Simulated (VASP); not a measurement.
Ta (bcc) relaxed at rising pressure, in one space group throughout; other phases were not tried. The pressures are those reached. All values below come from PBE GGA, VASP's PBE PAW potentials (set 64) (plane waves; VASP).

```json
[
 {"P (GPa)": "0.00", "V (Å³/atom)": "18.264", "k-mesh": "15×15×15"},
 {"P (GPa)": "4.85", "V (Å³/atom)": "17.835", "k-mesh": "15×15×15"},
 {"P (GPa)": "10.01", "V (Å³/atom)": "17.467", "k-mesh": "16×16×16"},
 {"P (GPa)": "19.94", "V (Å³/atom)": "16.768", "k-mesh": "16×16×16"},
 {"P (GPa)": "29.93", "V (Å³/atom)": "16.179", "k-mesh": "16×16×16"}
]
```

A change of mesh leaves a small step in the series.

Problem. Fit an equation of state and predict the volume at 45.11 GPa.

Solution. Least squares on the third-order Birch-Murnaghan form, P = (3B0/2)(y⁷ − y⁵)[1 + (3/4)(B′ − 4)(y² − 1)] with y = (V0/V)^(1/3), gives V0 = 18.259 Å³/atom, B0 = 207 GPa and B′ = 3.0, and so 15.402 Å³/atom. The run gave 15.437 Å³/atom, +0.2 % from the fit. B0 and B′ offset each other in the fit and take up the scatter from the change of mesh, so they are rough values for Ta.
